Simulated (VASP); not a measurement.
Collinear spin orders of MnPd (space group Pm-3m), each at the geometry relaxed in the ferromagnetic state (one order's cell is shown).

Here is the system:

```xyz
2
Lattice="3.1150 0.0000 0.0000 0.0000 3.1150 0.0000 0.0000 0.0000 3.1150" Properties=species:S:1:pos:R:3 pbc="T T T"
Mn     0.0000     0.0000     0.0000
Pd     1.5575     1.5575     1.5575
```

All values below come from PBE GGA, VASP's PBE PAW potentials (set 64) (plane waves; VASP). Numerical set-up: 400 eV cut-off, 12×12×12 Γ-centred mesh, Gaussian smearing of 0.050 eV, potentials Mn_pv Pd.

The cells have different k-meshes, which leaves a few meV/atom of noise. The run has a spin-polarised start.

**Question.** Which of these orders lies lowest, and by how much: moments alternating along all three axes; ferromagnetic; moments alternating along a1 (doubled cell)?

**Answer.** The order «moments alternating along all three axes» lies lowest, by 16.1 meV/atom.
```json
[
 {"order": "moments alternating along all three axes", "energy over the lowest (meV/atom)": "0.0", "largest site moment (μB)": "3.91"},
 {"order": "ferromagnetic", "energy over the lowest (meV/atom)": "24.8", "largest site moment (μB)": "3.97"},
 {"order": "moments alternating along a1 (doubled cell)", "energy over the lowest (meV/atom)": "16.1", "largest site moment (μB)": "3.90"}
]
```

The structure comes from a computed database's MnPd entry (Pm-3m); how it stands against other phases isn't given here. It was relaxed first.
